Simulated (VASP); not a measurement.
Computed with SCAN meta-GGA, VASP's PBE PAW potentials (set 64) (plane waves; VASP).

Input for VASP

KPOINTS:
```
Automatic
0
G
 15 15 15
```

### POSCAR
```
VN
1
    0.0000000000     2.0482255063     2.0482255063
    2.0482255063     0.0000000000     2.0482255063
    2.0482255063     2.0482255063     0.0000000000
V N
1 1
Direct
  0.0000000000   0.0000000000   0.0000000000
  0.5000000000   0.5000000000   0.5000000000
```

INCAR:
```
METAGGA = SCAN
ISIF = 2   ! forces and stress, cell fixed
LASPH = .TRUE.   ! aspherical one-centre terms
LMAXMIX = 4   ! l cut-off of mixed one-centre charges
EDIFF = 1E-7   ! SCF stop (eV)
LCHARG = .FALSE.
LMIXTAU = .TRUE.
NELM = 100
ALGO = Normal   ! blocked Davidson
LWAVE = .FALSE.
SYSTEM = VN
ISMEAR = 1   ! Methfessel-Paxton
ENCUT = 520   ! plane-wave cut-off (eV)
LREAL = .FALSE.   ! projection in real space or not
PREC = Accurate
SIGMA = 0.1
```

POTCAR, in this order: V_sv N (PBE.64 set). Program: vasp_std.

Problem. What does the run give for the energy per atom (σ→0), band gap (on the k-mesh)?

Solution. 
The energy per atom (σ→0) comes out as -14.546 eV/atom and the band gap (on the k-mesh) is none (metal, semimetal or under 0.01 eV).

File OSZICAR:
```
...
DAV:  15    -0.290921979644E+02    0.58857E-05   -0.29429E-06  3160   0.234E-02    0.596E-03
DAV:  16    -0.290921971970E+02    0.76742E-06   -0.38167E-07  3120   0.942E-03    0.300E-03
DAV:  17    -0.290921886490E+02    0.85480E-05   -0.13959E-06  3120   0.165E-02    0.385E-03
DAV:  18    -0.290921892601E+02   -0.61107E-06   -0.35753E-07  3120   0.834E-03    0.373E-03
DAV:  19    -0.290921888975E+02    0.36257E-06   -0.85736E-08  1560   0.403E-03    0.900E-04
DAV:  20    -0.290921885239E+02    0.37363E-06   -0.28823E-08  1560   0.171E-03    0.623E-04
DAV:  21    -0.290921884512E+02    0.72711E-07   -0.61234E-09  1560   0.934E-04
   1 F= -.29092188E+02 E0= -.29091873E+02  d E =-.947246E-03
```

The compound is VN in the rock salt structure, which distorts at low temperature. It was relaxed first. The run is not spin-polarised, so no magnetic state was tried. VASP warned that the highest band is occupied, so more bands are needed.
